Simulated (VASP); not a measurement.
Computed with PBE GGA, VASP's PBE PAW potentials (set 64) (plane waves; VASP).

The input files of a VASP run:

**KPOINTS**
```
K-points
0
G
 8 8 8
0 0 0
```

### POSCAR
```
PtAl2
1
    0.0000000000     2.9713969636     2.9713969636
    2.9713969636     0.0000000000     2.9713969636
    2.9713969636     2.9713969636     0.0000000000
Al Pt
2 1
Direct
  0.2500000000   0.2500000000   0.2500000000
  0.7373796734   0.7626203266   0.7626203266
  0.0000000000   0.0000000000   0.0000000000
```

INCAR:
```
! general
SYSTEM   =  PtAl2
PREC     =  Accurate
ENCUT    =  480   ! plane-wave cut-off (eV)
LREAL    =  .FALSE.
LASPH    =  .TRUE.

! electronic loop
EDIFF    =  1E-7   ! SCF stop (eV)
NELM     =  100   ! most electronic steps
ALGO     =  Normal
LMAXMIX  =  6

! smearing
ISMEAR   =  1   ! Methfessel-Paxton
SIGMA    =  0.1   ! width (eV)

! functional
GGA      =  PE   ! PBE

! ions
ISIF     =  2   ! forces and stress, cell fixed

! output
LWAVE    =  .FALSE.
LCHARG   =  .FALSE.
```

POTCAR, in this order: Al Pt (PBE.64 set). Program: vasp_std.

The resulting files:

File OSZICAR:
```
       N       E                     dE             d eps       ncg     rms          rms(c)
DAV:   1     0.480114300581E+02    0.48011E+02   -0.63727E+03  2328   0.106E+03
DAV:   2    -0.149014476046E+02   -0.62913E+02   -0.56531E+02  2624   0.181E+02
DAV:   3    -0.167648647434E+02   -0.18634E+01   -0.18346E+01  2904   0.307E+01
DAV:   4    -0.167809946137E+02   -0.16130E-01   -0.16123E-01  2732   0.340E+00
DAV:   5    -0.167812520830E+02   -0.25747E-03   -0.25746E-03  2872   0.450E-01    0.842E+00
DAV:   6    -0.163322201044E+02    0.44903E+00   -0.24816E+00  2644   0.155E+01    0.220E+00
DAV:   7    -0.162515708207E+02    0.80649E-01   -0.20439E-01  2552   0.465E+00    0.166E+00
DAV:   8    -0.162220220238E+02    0.29549E-01   -0.32822E-02  2684   0.180E+00    0.253E-01
DAV:   9    -0.162220017322E+02    0.20292E-04   -0.20168E-03  2700   0.439E-01    0.162E-01
DAV:  10    -0.162221539165E+02   -0.15218E-03   -0.34549E-04  2544   0.154E-01    0.188E-02
DAV:  11    -0.162221530274E+02    0.88904E-06   -0.25650E-05  2724   0.520E-02    0.720E-03
DAV:  12    -0.162221548584E+02   -0.18310E-05   -0.40158E-06  2516   0.147E-02    0.290E-03
DAV:  13    -0.162221549633E+02   -0.10490E-06   -0.60946E-07  2680   0.660E-03    0.115E-03
DAV:  14    -0.162221549404E+02    0.22947E-07   -0.11621E-07  1804   0.340E-03
   1 F= -.16222155E+02 E0= -.16222211E+02  d E =0.168661E-03
```

File OUTCAR:
```
------------------------ aborting loop because EDIFF is reached ----------------------------------------
  FORCE on cell =-STRESS in cart. coord.  units (eV):
  Direction    XX          YY          ZZ          XY          YZ          ZX
  --------------------------------------------------------------------------------------
  Total        0.1459152      0.0524783      0.0524783      0.0000000      0.6158027      0.0000000
  in kB        4.4555278      1.6024282      1.6024282      0.0000000     18.8035635      0.0000000
  external PRESSURE =       2.5534614 kB  Pullay stress =       0.0000000 kB
  volume of cell :       52.47
      direct lattice vectors                 reciprocal lattice vectors
     0.000000000  2.971396964  2.971396964    -0.168271021  0.168271021  0.168271021
     2.971396964  0.000000000  2.971396964     0.168271021 -0.168271021  0.168271021
     2.971396964  2.971396964  0.000000000     0.168271021  0.168271021 -0.168271021
 POSITION                                       TOTAL-FORCE (eV/Angst)
 -----------------------------------------------------------------------------------
      1.48570      1.48570      1.48570         0.131440      0.000000      0.000000
      4.53210      4.45710      4.45710        -0.436191     -0.000000     -0.000000
      0.00000      0.00000      0.00000         0.304751      0.000000      0.000000
 -----------------------------------------------------------------------------------
    total drift:                               -0.000006      0.000000      0.000000
  FREE ENERGIE OF THE ION-ELECTRON SYSTEM (eV)
  ---------------------------------------------------
  free  energy   TOTEN  =       -16.2221549404 eV

  energy  without entropy=      -16.2223236014  energy(sigma->0) =      -16.22221116
```
(Selected blocks of OUTCAR.)

The compound is PtAl2 in the fluorite structure. This cell was strained or had an atom moved on purpose.
